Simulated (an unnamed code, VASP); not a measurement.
# SbP: VASP beside the unnamed code, part 2 of 2

One calculation is typed for both programs; each brings its own data sets. How far apart do they land? The cell is generated by rule, not measured, and may not be a known phase. The cell is taken from a series of runs on this material, whose earlier steps may have relaxed, scaled, displaced or heated it; both programs get it as it stands.

VASP 6.6.1 and the unnamed code.

So far. Step 5 (unnamed code: single point, PBEsol, pair 2): The run ends at a pressure of 0.44 GPa, with forces up to 0.19 eV/Å. Step 6 (VASP: single point, PBEsol, pair 2): The run ends at a pressure of 0.61 GPa, with forces up to 0.18 eV/Å.

### 8. VASP: single point, PBEsol, pair 3

Level of this step: PBEsol; plane waves and PAW (Sb, P); invented cell (VASP).

With cell and atoms fixed, the geometry can't cause a difference; cores, projectors, grids and the points listed under the comparison can.

INCAR reads:

```
SYSTEM = SbP
PREC = Accurate
ENCUT = 500
EDIFF = 1E-06
NELM = 120
ISMEAR = 1
SIGMA = 0.15
LREAL = .FALSE.
ALGO = Normal
GGA = PS
NBANDS = 11
LORBIT = 11
LWAVE = .FALSE.
LCHARG = .FALSE.
ISIF = 2
LASPH = .TRUE.
GGA_COMPAT = .FALSE.
```

POSCAR reads:

```
SbP
1.0
    0.0000000000      2.7784949752      2.7784949752
    2.7784949752      0.0000000000      2.7784949752
    2.7784949752      2.7784949752      0.0000000000
Sb P
1 1
Direct
    0.9899290048      0.0100709952      0.9899290048
    0.5395897783      0.4604102217      0.5395897783
```

KPOINTS reads:

```
Automatic mesh
0
Gamma
12 12 12
0 0 0
```

Potentials, in the order of the species: Sb and P (PBE family, release 64).

The run is started by

```console
$ mpirun -np 1 vasp_std
```

Numbers of over 12 decimals in the logs are rounded to 6 here.

The program printed:

```text
[... set-up lines as in an earlier step ...]
 entering main loop
       N       E                     dE             d eps       ncg     rms          rms(c)
DAV:   1     0.261432038259E+02    0.26143E+02   -0.38203E+03  3602   0.699E+02
DAV:   2    -0.880524166685E+01   -0.34948E+02   -0.33813E+02  4762   0.116E+02
DAV:   3    -0.103100925286E+02   -0.15049E+01   -0.14969E+01  4432   0.251E+01
DAV:   4    -0.103222934846E+02   -0.12201E-01   -0.12198E-01  4223   0.265E+00
[...]
DAV:  10    -0.101717994271E+02   -0.74676E-05   -0.51365E-05  4352   0.470E-02    0.219E-02
DAV:  11    -0.101718004350E+02   -0.10079E-05   -0.12724E-05  4162   0.176E-02    0.551E-03
DAV:  12    -0.101718002772E+02    0.15782E-06   -0.91342E-07  2279   0.607E-03
   1 F= -.10171800E+02 E0= -.10171857E+02  d E =0.169902E-03
```

Parts of OUTCAR (step 8):

```text
  Total        0.5093086      1.5584139      0.5093086      0.0000000      0.0000000      0.0000000
  in kB       19.0209734     58.2015513     19.0209734      0.0000000      0.0000000      0.0000000
  external PRESSURE =      32.0811660 kB  Pullay stress =       0.0000000 kB

 POSITION                                       TOTAL-FORCE (eV/Angst)
 -----------------------------------------------------------------------------------
      2.77849      5.50103      2.77849         0.000000      0.474430      0.000000
      2.77849      2.99849      2.77849         0.000000     -0.474430      0.000000
 -----------------------------------------------------------------------------------
    total drift:                                0.000000      0.000425      0.000000

  FREE ENERGIE OF THE ION-ELECTRON SYSTEM (eV)
  ---------------------------------------------------
  free  energy   TOTEN  =       -10.1718002772 eV

  energy  without entropy=      -10.1719701793  energy(sigma->0) =      -10.17185691

[... 2 parts as in an earlier step ...]

[... 1 further part left out ...]
[key lines of the parts left out:]
E-fermi :   8.4406
```

The run ends at a pressure of 3.21 GPa, with forces up to 0.47 eV/Å.

### 9. The unnamed code: single point, PBEsol, pair 3

The same cell, functional, mesh and smearing now go to the unnamed code, which takes its cutoff from its data sets.

The cell is taken from a series of runs on this material, whose earlier steps may have relaxed, scaled, displaced or heated it; both programs get it as it stands.

input.yaml reads:

```yaml
crystal:
  lattice:
    - [0.0, 2.7784949752, 2.7784949752]
    - [2.7784949752, 0.0, 2.7784949752]
    - [2.7784949752, 2.7784949752, 0.0]
  atoms:
    - { symbol: Sb, position: [-0.0100709952, 0.0100709952, -0.0100709952] }
    - { symbol: P, position: [0.5395897783, 0.4604102217, 0.5395897783] }
kpoints:
  mp_grid: { grid: [12, 12, 12] }
hamiltonian:
  xc: pbesol
  pseudopotentials: { kind: nc }
scf:
  occupations: { method: methfessel_paxton, width: 0.15 }
output:
  forces: true
  stress: true
  eigenvalues: true
```

The run is started by

```console
$ dft run input.yaml --threads 4 --pin off --max-ram 7168MiB --backend cpu --events-out ev --progress --plain --runs-dir out
```

The program printed:

```text
[...]
Crystal: 2 atoms, lattice volume = 42.900 Å³
Basis set: ecut = 1088.45545 eV, 3479 PW (Γ), exchange–correlation on 90×90×90 points (8 copies of the dense FFT grid, shifted against one another)
Bands: 14, of which v1, the nominal top of the filled ones, is band 10 counted from 1 (9 counted from 0)
Symmetry: 8 space group operations
[...]
--- Band table (eV; the first three rows and the last of 163) ---
  k-point 0: bands = [... 6 lower, 7.4512, 8.7310, 9.1681, 9.1681, 14.2567, 14.2567, 15.4625, 16.0807]
  k-point 1: bands = [... 6 lower, 6.7031, 8.8319, 9.1664, 9.5960, 14.0204, 14.0912, 15.0358, 16.1248]
  k-point 2: bands = [... 6 lower, 5.4098, 8.8522, 9.1748, 10.2215, 13.3491, 13.6781, 14.1312, 16.2972]
  k-point 162: bands = [... 6 lower, 2.3616, 5.2679, 6.7280, 6.7280, 12.8329, 17.3442, 17.3442, 19.0866]
[key lines of the parts left out:]
SCF converged after 7 iterations
Free energy (F): -2657.957563 eV
Fermi energy:    11.164710 eV
P = ⅓ Tr σ = 2.9397 GPa (29.397 kbar)
```

Elapsed: 5.8 s, on 4 threads of Arm Neoverse V2, shared host.

The run ends at a pressure of 2.94 GPa, with forces up to 0.43 eV/Å.

### 10. Side by side

What differs besides the data sets and the points named for the pairs above, as far as they apply: the data sets hold 20 valence electrons in the unnamed code (on norm-conserving files, of PseudoDojo where its log says so) and 10 in VASP. Total energies have different zeros and are not compared.

Compared:

```
      quantity  unnamed  VASP  difference
pressure (GPa)    2.94  3.21       -0.27
```

Forces (eV/Å; atoms numbered as in POSCAR):

```
atom       unnamed x, y, z          VASP x, y, z
 Sb1   0.000, 0.430, 0.000   0.000, 0.474, 0.000
  P2  0.000, -0.430, 0.000  0.000, -0.474, 0.000
```

The forces differ by 26 meV/Å r.m.s., which is 9.4 % of the r.m.s. force of 0.274 eV/Å (both taken over all components).

### 11. What the set-up changes

Further runs change the set-up of one program: the unnamed code's method, potentials or start, or VASP's data sets, cutoff or form of LDA. The table gives the unnamed code less VASP for each quantity, since a change that brings one quantity closer may part another.

```
                                  run  r.m.s. force difference (meV/Å)  pressure (GPa)
                             as above                               26           -0.27
VASP with the data sets Sb_d_GW and P                              6.2          -0.078
```

### 12. Outcome

| Quantity | Value |
| --- | --- |
| r.m.s. force difference (single point, PBEsol, pair 1) | 2.4 meV/Å |
| r.m.s. force difference (single point, PBEsol, pair 2) | 5.5 meV/Å |
| r.m.s. force difference (single point, PBEsol, pair 3) | 9.4 % of the r.m.s. force |

**Reading.** The r.m.s. force difference is 9.4 % of the r.m.s. force (single point, PBEsol, pair 3), beyond the 3 % picked in this series as the mark of a large difference. The data sets hold unlike numbers of valence electrons (20 in the unnamed code and 10 in VASP), so part of the differences may come from the potentials. Single point, PBEsol, pair 3, VASP with the data sets Sb_d_GW and P: r.m.s. force difference goes from 26 to 6.2 meV/Å; the difference in pressure goes from -0.27 to -0.078 GPa. 5 further pairs of this series are not shown here. Such differences can come from data sets, numerical settings and the points named under the comparisons, not from the functional's error against experiment.

[Lines on the potential files, build, host, timing and source positions are cut from VASP's logs without a mark.]

[Logs are printed without paths, hosts, clocks, repeated set-up lines and the standing remarks that a program may print on its own settings, such as how far it seeks lower states.]

[Hosts, paths, dates, database ids (printed as entryN), source tags and the programs' standing remarks are cut or masked in the printed files.]

[VASP runs that did not converge can be left out without a line of their own.]
